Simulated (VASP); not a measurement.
Consider the following.

```xyz
4
Lattice="1.4056 0.8115 4.6365 -1.4056 0.8115 4.6365 0.0000 -1.6231 4.6365" Properties=species:S:1:pos:R:3 pbc="T T T"
Li     0.0000     0.0000     0.0000
Co     0.0000     0.0000     6.9547
O      0.0000     0.0000     3.3384
O      0.0000     0.0000    10.5711
```

Method: PBE GGA, VASP's PBE PAW potentials (set 64) (plane waves; VASP). Run with 520 eV cut-off, 7×7×7 Γ-centred mesh, Gaussian smearing of 0.050 eV, potentials Li_sv Co O.

**Question.** Which forces act on the atoms, in eV/Å?

**Answer.** 
```csv
atom,Fx,Fy,Fz
Li1,0.000,0.000,0.000
Co2,0.000,0.000,0.000
O3,0.000,0.000,0.091
O4,0.000,0.000,-0.091
```

**Question.** Give the stress tensor in GPa (positive for a compressed cell).

**Answer.** 
```
7.08  0.00  0.00
0.00  7.08  0.00
0.00  0.00  4.07
```
The pressure is its mean diagonal, 6.07 GPa.

The structure comes from a computed database's LiCoO2 entry (R-3m); how it stands against other phases isn't given here. The cell was not relaxed at this level. The run is not spin-polarised, so no magnetic state was tried.
